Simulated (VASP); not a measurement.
All values below come from LDA (Ceperley-Alder, Perdew-Zunger), VASP's LDA PAW potentials (set 64) (plane waves; VASP).

VASP ran on this input.

INCAR:
```
! general
SYSTEM  = SnO
PREC    = Accurate
ENCUT   = 620
LREAL   = F
LASPH   = T

! electronic loop
EDIFF   = 1E-6
NELM    = 100
ALGO    = Normal
LMAXMIX = 4

! smearing
ISMEAR  = 0
SIGMA   = 0.05

! ions
IBRION  = 2
NSW     = 40
ISIF    = 4
EDIFFG  = -0.005

! output
LWAVE   = F
LCHARG  = F
```

**KPOINTS**
```
Automatic mesh
0
Gamma
9 9 8
0 0 0
```

### POSCAR
```
SnO
1.0
  3.6127945716   0.0000000000   0.0000000000
  0.0000000000   3.6127945716   0.0000000000
  0.0000000000   0.0000000000   4.4463999309
Sn O
2 2
direct
  0.5000000000   0.0000000000   0.7524157756
  0.0000000000   0.5000000000   0.2475842244
  0.5000000000   0.5000000000   0.0000000000
  0.0000000000   0.0000000000   0.0000000000
```

POTCAR, in this order: Sn_d O (LDA.64 set). Program: vasp_std.

Output of the run:

File OUTCAR:
```
 ion  position               nearest neighbor table
   1  0.500  0.000  0.752-   3 2.12   4 2.12   3 2.12   4 2.12   2 3.37   2 3.37   2 3.37   2 3.37
                             2 3.40   2 3.40   2 3.40   2 3.40
   2  0.000  0.500  0.248-   3 2.12   4 2.12   4 2.12   3 2.12   1 3.37   1 3.37   1 3.37   1 3.37
                             1 3.40   1 3.40   1 3.40   1 3.40
   3  0.500  0.500  0.000-   1 2.12   2 2.12   1 2.12   2 2.12
   4  0.000  0.000  0.000-   1 2.12   2 2.12   2 2.12   1 2.12
  LATTYP: Found a simple tetragonal cell.
 ALAT       =     3.6127945716
 C/A-ratio  =     1.2307369940
 Subroutine PRICEL returns:
 Original cell was already a primitive cell.
 Subroutine GETGRP returns: Found 16 space group operations
The static configuration has the point symmetry D_2d.
 The point group associated with its full space group is D_4h.
The dynamic configuration has the point symmetry D_2d.
 Subroutine INISYM returns: Found 16 space group operations
 Subroutine IBZKPT returns following result:
 Found     75 irreducible k-points:

 Following reciprocal coordinates:
            Coordinates               Weight
  0.000000  0.000000  0.000000      1.000000
  0.111111  0.000000  0.000000      4.000000
  0.222222  0.000000  0.000000      4.000000
  0.333333  0.000000  0.000000      4.000000
  0.444444  0.000000  0.000000      4.000000
  0.111111  0.111111  0.000000      4.000000
  0.222222  0.111111  0.000000      8.000000
  0.333333  0.111111  0.000000      8.000000
  0.444444  0.111111  0.000000      8.000000
  0.222222  0.222222  0.000000      4.000000
  0.333333  0.222222  0.000000      8.000000
  0.444444  0.222222  0.000000      8.000000
  0.333333  0.333333  0.000000      4.000000
  0.444444  0.333333  0.000000      8.000000
  0.444444  0.444444  0.000000      4.000000
  0.000000  0.000000  0.125000      2.000000
  0.111111  0.000000  0.125000      8.000000
  0.222222  0.000000  0.125000      8.000000
  0.333333  0.000000  0.125000      8.000000
  0.444444  0.000000  0.125000      8.000000
  0.111111  0.111111  0.125000      8.000000
  0.222222  0.111111  0.125000     16.000000
  0.333333  0.111111  0.125000     16.000000
  0.444444  0.111111  0.125000     16.000000
  0.222222  0.222222  0.125000      8.000000
  0.333333  0.222222  0.125000     16.000000
  0.444444  0.222222  0.125000     16.000000
  0.333333  0.333333  0.125000      8.000000
  0.444444  0.333333  0.125000     16.000000
  0.444444  0.444444  0.125000      8.000000
  0.000000  0.000000  0.250000      2.000000
  0.111111  0.000000  0.250000      8.000000
  0.222222  0.000000  0.250000      8.000000
  0.333333  0.000000  0.250000      8.000000
  0.444444  0.000000  0.250000      8.000000
  0.111111  0.111111  0.250000      8.000000
  0.222222  0.111111  0.250000     16.000000
  0.333333  0.111111  0.250000     16.000000
  0.444444  0.111111  0.250000     16.000000
  0.222222  0.222222  0.250000      8.000000
   k-points           NKPTS =     75   k-points in BZ     NKDIM =     75   number of bands    NBANDS=     24
   number of dos      NEDOS =    301   number of ions     NIONS =      4
   total plane-waves  NPLWV =  32400
   dimension x,y,z NGX =    30 NGY =   30 NGZ =   36
   dimension x,y,z NGXF=    60 NGYF=   60 NGZF=   72
   ions per type =               2   2
   PREC   = accura    normal or accurate (medium, high low for compatibility)
   ISTART =      0    job   : 0-new  1-cont  2-samecut
   ICHARG =      2    charge: 1-file 2-atom 10-const
   ISPIN  =      1    spin polarized calculation?
   LNONCOLLINEAR =      F non collinear calculations
   LSORBIT =      F    spin-orbit coupling
   INIWAV =      1    electr: 0-lowe 1-rand  2-diag
...
```

### OSZICAR
```
       N       E                     dE             d eps       ncg     rms          rms(c)
DAV:   1     0.425271726137E+03    0.42527E+03   -0.23094E+04  3680   0.304E+03
DAV:   2     0.277704924343E+02   -0.39750E+03   -0.39039E+03  3896   0.635E+02
DAV:   3    -0.266163058512E+02   -0.54387E+02   -0.54005E+02  4224   0.203E+02
DAV:   4    -0.287283318210E+02   -0.21120E+01   -0.21016E+01  4160   0.431E+01
DAV:   5    -0.287835747831E+02   -0.55243E-01   -0.55237E-01  4576   0.720E+00    0.118E+01
DAV:   6    -0.253674952778E+02    0.34161E+01   -0.19190E+01  6080   0.504E+01    0.469E+00
DAV:   7    -0.253865119676E+02   -0.19017E-01   -0.17482E+00  3712   0.938E+00    0.262E+00
DAV:   8    -0.253600013227E+02    0.26511E-01   -0.47160E-01  5792   0.634E+00    0.955E-01
DAV:   9    -0.253386674162E+02    0.21334E-01   -0.14878E-01  5760   0.481E+00    0.208E-01
DAV:  10    -0.253393439212E+02   -0.67650E-03   -0.11896E-02  5352   0.107E+00    0.995E-02
DAV:  11    -0.253391765626E+02    0.16736E-03   -0.16052E-03  5848   0.516E-01    0.254E-02
DAV:  12    -0.253392181390E+02   -0.41576E-04   -0.34546E-04  4408   0.122E-01    0.379E-02
DAV:  13    -0.253391932362E+02    0.24903E-04   -0.10848E-04  5152   0.134E-01    0.646E-03
DAV:  14    -0.253391941959E+02   -0.95973E-06   -0.10272E-05  3856   0.224E-02    0.400E-03
DAV:  15    -0.253391940186E+02    0.17730E-06   -0.50627E-07  2280   0.941E-03
   1 F= -.25339194E+02 E0= -.25338744E+02  d E =-.253392E+02
       N       E                     dE             d eps       ncg     rms          rms(c)
DAV:   1    -0.252447434249E+02    0.94451E-01   -0.12218E+02  4984   0.895E+01    0.195E+00
DAV:   2    -0.255402207068E+02   -0.29548E+00   -0.33895E+00  4160   0.148E+01    0.844E-01
DAV:   3    -0.255443336601E+02   -0.41130E-02   -0.15981E-01  5640   0.348E+00    0.577E-01
DAV:   4    -0.255425630207E+02    0.17706E-02   -0.47370E-03  5456   0.766E-01    0.217E-01
DAV:   5    -0.255422747026E+02    0.28832E-03   -0.11467E-03  5400   0.388E-01    0.434E-02
DAV:   6    -0.255422772108E+02   -0.25082E-05   -0.13036E-04  4456   0.118E-01    0.151E-02
DAV:   7    -0.255422766672E+02    0.54362E-06   -0.18259E-05  4752   0.858E-02    0.481E-03
DAV:   8    -0.255422764621E+02    0.20508E-06   -0.34038E-06  2984   0.262E-02
   2 F= -.25542276E+02 E0= -.25542132E+02  d E =-.203082E+00
       N       E                     dE             d eps       ncg     rms          rms(c)
DAV:   1    -0.255418171977E+02    0.45947E-03   -0.17044E+00  4360   0.834E+00    0.277E-01
DAV:   2    -0.255464599014E+02   -0.46427E-02   -0.51408E-02  5152   0.217E+00    0.108E-01
DAV:   3    -0.255462675112E+02    0.19239E-03   -0.61311E-04  4768   0.343E-01    0.687E-02
DAV:   4    -0.255461839538E+02    0.83557E-04   -0.18596E-04  5128   0.273E-01    0.184E-02
DAV:   5    -0.255461864152E+02   -0.24614E-05   -0.54014E-05  4192   0.688E-02    0.551E-03
DAV:   6    -0.255461863347E+02    0.80443E-07   -0.36070E-06  3680   0.345E-02
   3 F= -.25546186E+02 E0= -.25545993E+02  d E =-.206992E+00
       N       E                     dE             d eps       ncg     rms          rms(c)
DAV:   1    -0.256004503235E+02   -0.54264E-01   -0.21789E+00  4024   0.126E+01    0.131E+00
DAV:   2    -0.255762299705E+02    0.24220E-01   -0.80416E-02  4608   0.426E+00    0.804E-01
DAV:   3    -0.255599129903E+02    0.16317E-01   -0.17007E-02  5408   0.247E+00    0.914E-02
DAV:   4    -0.255601996681E+02   -0.28668E-03   -0.43241E-03  4024   0.562E-01    0.491E-02
DAV:   5    -0.255601867655E+02    0.12903E-04   -0.21517E-04  4824   0.128E-01    0.142E-02
DAV:   6    -0.255601807321E+02    0.60334E-05   -0.25283E-05  4928   0.672E-02    0.511E-03
DAV:   7    -0.255601808146E+02   -0.82522E-07   -0.24344E-06  3152   0.182E-02
   4 F= -.25560181E+02 E0= -.25560000E+02  d E =-.139945E-01
       N       E                     dE             d eps       ncg     rms          rms(c)
DAV:   1    -0.255932964223E+02   -0.33116E-01   -0.15915E+00  4040   0.108E+01    0.111E+00
DAV:   2    -0.255755728873E+02    0.17724E-01   -0.59075E-02  4688   0.372E+00    0.685E-01
DAV:   3    -0.255637117166E+02    0.11861E-01   -0.12218E-02  5376   0.212E+00    0.836E-02
DAV:   4    -0.255639027961E+02   -0.19108E-03   -0.32122E-03  4128   0.478E-01    0.418E-02
DAV:   5    -0.255638937814E+02    0.90147E-05   -0.16975E-04  4736   0.117E-01    0.123E-02
DAV:   6    -0.255638890507E+02    0.47307E-05   -0.18160E-05  4696   0.576E-02    0.436E-03
DAV:   7    -0.255638891067E+02   -0.56059E-07   -0.18961E-06  2824   0.166E-02
   5 F= -.25563889E+02 E0= -.25563672E+02  d E =-.177028E-01
       N       E                     dE             d eps       ncg     rms          rms(c)
DAV:   1    -0.255637227329E+02    0.16632E-03   -0.21791E-01  4336   0.308E+00    0.125E-01
DAV:   2    -0.255642460658E+02   -0.52333E-03   -0.68920E-03  5144   0.875E-01    0.602E-02
DAV:   3    -0.255641781018E+02    0.67964E-04   -0.12269E-04  5464   0.150E-01    0.294E-02
DAV:   4    -0.255641626707E+02    0.15431E-04   -0.30058E-05  5664   0.907E-02    0.632E-03
DAV:   5    -0.255641629577E+02   -0.28697E-06   -0.78153E-06  3888   0.309E-02
   6 F= -.25564163E+02 E0= -.25563947E+02  d E =-.273851E-03
       N       E                     dE             d eps       ncg     rms          rms(c)
DAV:   1    -0.255641628692E+02   -0.19845E-06   -0.86263E-03  4336   0.615E-01    0.257E-02
DAV:   2    -0.255641842853E+02   -0.21416E-04   -0.28107E-04  5128   0.176E-01    0.120E-02
DAV:   3    -0.255641815683E+02    0.27170E-05   -0.49046E-06  4448   0.296E-02    0.575E-03
DAV:   4    -0.255641808956E+02    0.67276E-06   -0.10046E-06  2104   0.192E-02
   7 F= -.25564181E+02 E0= -.25563965E+02  d E =-.291789E-03
```

File OUTCAR:
```
------------------------ aborting loop because EDIFF is reached ----------------------------------------
  FORCE on cell =-STRESS in cart. coord.  units (eV):
  Direction    XX          YY          ZZ          XY          YZ          ZX
  --------------------------------------------------------------------------------------
  Total        2.9142500      2.9142500      2.9243661      0.0000000     -0.0000000      0.0000000
  in kB       80.4530172     80.4530172     80.7322897      0.0000000     -0.0000000      0.0000000
  external PRESSURE =      80.5461080 kB  Pullay stress =       0.0000000 kB
  volume of cell :       58.04
      direct lattice vectors                 reciprocal lattice vectors
     3.672334543  0.000000000  0.000000000     0.272306346  0.000000000  0.000000000
     0.000000000  3.672334543  0.000000000     0.000000000  0.272306346  0.000000000
     0.000000000 -0.000000000  4.303388774     0.000000000 -0.000000000  0.232375008
 POSITION                                       TOTAL-FORCE (eV/Angst)
 -----------------------------------------------------------------------------------
      1.83617     -0.00000      3.14276        -0.000000      0.000000     -0.001091
      0.00000      1.83617      1.16062         0.000000     -0.000000      0.001091
      1.83617      1.83617      0.00000         0.000000      0.000000      0.000000
      0.00000      0.00000      0.00000         0.000000     -0.000000      0.000000
 -----------------------------------------------------------------------------------
    total drift:                                0.000000      0.000000      0.000000
  FREE ENERGIE OF THE ION-ELECTRON SYSTEM (eV)
  ---------------------------------------------------
  free  energy   TOTEN  =       -25.5641808956 eV

  energy  without entropy=      -25.5637487441  energy(sigma->0) =      -25.56396482

 reached required accuracy - stopping structural energy minimisation
```
(Selected blocks of OUTCAR.)

### CONTCAR
```
SnO
   1.00000000000000
     3.6723345428215879    0.0000000000000000    0.0000000000000000
     0.0000000000000000    3.6723345428215879    0.0000000000000000
     0.0000000000000000   -0.0000000000000000    4.3033887737220633
  Sn              O
     2     2
Direct
     0.5000000000000000    0.0000000000000000    0.7302999986134223
     0.0000000000000000    0.5000000000000000    0.2697000013865777
     0.5000000000000000    0.5000000000000000    0.0000000000000000
     0.0000000000000000    0.0000000000000000    0.0000000000000000
```

The compound is SnO in the litharge structure. This cell is one point of a volume scan, at 0.88 of the reference volume. Symmetry was kept, so distortions that lower it aren't found.
